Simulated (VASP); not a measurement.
All values below come from LDA (Ceperley-Alder, Perdew-Zunger), VASP's LDA PAW potentials (set 64) (plane waves; VASP).

VASP ran on this input.

**KPOINTS**
```
Automatic mesh
0
Gamma
7 7 12
0 0 0
```

**POSCAR**
```
NbO2
1
    4.8864932309    -0.0000000000     0.0000000000
   -0.0000000000     4.8864932309     0.0000000000
    0.0000000000     0.0000000000     2.8725241922
Nb O
2 4
Direct
  0.5000000000   0.5000000000   0.5000000000
  0.0000000000   0.0000000000   0.0000000000
  0.7107975676   0.7107975676   0.0000000000
  0.2892024324   0.2892024324   0.0000000000
  0.7892024324   0.2107975676   0.5000000000
  0.2107975676   0.7892024324   0.5000000000
```

INCAR:
```
SYSTEM = NbO2
PREC = Accurate
ENCUT = 520
EDIFF = 1E-7
NELM = 100
ALGO = Normal
LREAL = .FALSE.
LASPH = .TRUE.
ISMEAR = -5
LMAXMIX = 4
LWAVE = .FALSE.
LCHARG = .TRUE.
LORBIT = 11
NEDOS = 601
ISIF = 2
```

POTCAR, in this order: Nb_sv O (LDA.64 set). Program: vasp_std.

The resulting files:

**OSZICAR**
```
       N       E                     dE             d eps       ncg     rms          rms(c)
DAV:   1     0.629494581784E+03    0.62949E+03   -0.27887E+04  4200   0.173E+03
DAV:   2    -0.189769344380E+02   -0.64847E+03   -0.63399E+03  5622   0.693E+02
DAV:   3    -0.691002624942E+02   -0.50123E+02   -0.49442E+02  7112   0.173E+02
DAV:   4    -0.717429178278E+02   -0.26427E+01   -0.26254E+01  6962   0.299E+01
DAV:   5    -0.718553755560E+02   -0.11246E+00   -0.11186E+00  6522   0.622E+00    0.222E+01
DAV:   6    -0.615793915695E+02    0.10276E+02   -0.65336E+01  6112   0.545E+01    0.837E+00
DAV:   7    -0.612797449069E+02    0.29965E+00   -0.46657E+00  7460   0.151E+01    0.450E+00
DAV:   8    -0.612317818643E+02    0.47963E-01   -0.35049E-01  6656   0.420E+00    0.129E+00
DAV:   9    -0.612318947728E+02   -0.11291E-03   -0.27312E-02  6190   0.139E+00    0.346E-01
DAV:  10    -0.612323620313E+02   -0.46726E-03   -0.35598E-03  6584   0.519E-01    0.355E-02
DAV:  11    -0.612323621423E+02   -0.11103E-06   -0.11425E-04  7806   0.839E-02    0.130E-02
DAV:  12    -0.612323533292E+02    0.88131E-05   -0.92742E-06  6738   0.305E-02    0.581E-03
DAV:  13    -0.612323563582E+02   -0.30290E-05   -0.10362E-06  7324   0.803E-03    0.257E-03
DAV:  14    -0.612323558842E+02    0.47392E-06   -0.22579E-07  4188   0.330E-03    0.509E-04
DAV:  15    -0.612323559641E+02   -0.79818E-07   -0.20413E-08  3264   0.210E-03
   1 F= -.61232356E+02 E0= -.61232356E+02  d E =0.000000E+00
```

OUTCAR:
```
------------------------ aborting loop because EDIFF is reached ----------------------------------------
  FORCE on cell =-STRESS in cart. coord.  units (eV):
  Direction    XX          YY          ZZ          XY          YZ          ZX
  --------------------------------------------------------------------------------------
  Total        0.0198068      0.0198068     -0.0865043     -0.0000000      0.0000000      0.0000000
  in kB        0.4626659      0.4626659     -2.0206449     -0.0000000      0.0000000      0.0000000
  external PRESSURE =      -0.3651044 kB  Pullay stress =       0.0000000 kB
  volume of cell :       68.59
      direct lattice vectors                 reciprocal lattice vectors
     4.886493231  0.000000000  0.000000000     0.204645735  0.000000000  0.000000000
     0.000000000  4.886493231  0.000000000     0.000000000  0.204645735  0.000000000
     0.000000000  0.000000000  2.872524192     0.000000000  0.000000000  0.348125876
  FREE ENERGIE OF THE ION-ELECTRON SYSTEM (eV)
  ---------------------------------------------------
  free  energy   TOTEN  =       -61.2323559641 eV

  energy  without entropy=      -61.2323559641  energy(sigma->0) =      -61.23235596

 total charge

# of ion       s       p       d       tot
------------------------------------------
    1        2.187   6.111   2.239  10.536
    2        2.187   6.111   2.239  10.536
    3        1.557   3.502   0.000   5.059
    4        1.557   3.502   0.000   5.059
    5        1.557   3.502   0.000   5.059
    6        1.557   3.502   0.000   5.059
--------------------------------------------------
tot         10.601  26.231   4.477  41.309
```
(Selected blocks of OUTCAR.)

For a metal the tetrahedron method with Blöchl corrections gives inexact stress and forces.

The structure comes from a computed database's NbO2 entry (P4_2/mnm); how it stands against other phases isn't given here. It was relaxed first, which changed the volume by -5 %.
